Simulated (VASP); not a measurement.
Data:

```xyz
5
Lattice="4.4241 0.0000 0.0000 0.0000 4.4241 0.0000 0.0000 0.0000 4.4241" Properties=species:S:1:pos:R:3 pbc="T T T"
K      2.2121     2.2121     2.2121
Ca     0.0000     0.0000     0.0000
F      0.0000     2.2121     0.0000
F      2.2121     0.0000     0.0000
F      0.0000     0.0000     2.2121
```

Method: r2SCAN meta-GGA, VASP's PBE PAW potentials (set 64) (plane waves; VASP 6.6.1). Run with 520 eV cut-off, 7×7×7 Γ-centred mesh, Gaussian smearing of 0.010 eV, potentials K_sv Ca_sv F.

Problem. Give the direction-averaged independent-particle dielectric function (no local fields, no excitons; a broadening of 0.1 eV leaves a tail below the gap, and fine structure carries the noise of the k-mesh).

Solution. 
```tsv
ħω (eV)	ε₁	ε₂
0.00	1.99	0.00
0.50	1.99	0.00
1.10	2.00	0.00
1.70	2.01	0.00
2.20	2.02	0.00
2.80	2.04	0.00
3.40	2.06	0.00
4.00	2.08	0.01
4.50	2.12	0.01
5.10	2.16	0.01
5.70	2.22	0.01
6.30	2.30	0.02
6.80	2.40	0.03
7.40	2.61	0.11
8.00	2.65	0.34
8.60	2.70	0.52
9.10	2.82	0.46
9.70	3.09	0.67
10.30	4.03	1.61
10.90	1.61	3.40
11.40	0.67	1.82
12.00	1.29	0.92
12.60	1.57	1.04
13.20	1.35	1.62
```
ε₂ peaks at 10.8 eV (height 3.6); ε₁(0) averages 1.99, so the electronic refractive index below the gap tends to √1.99 = 1.41.

The structure comes from a computed database's KCaF3 entry (Pm-3m); how it stands against other phases isn't given here. It was relaxed first.
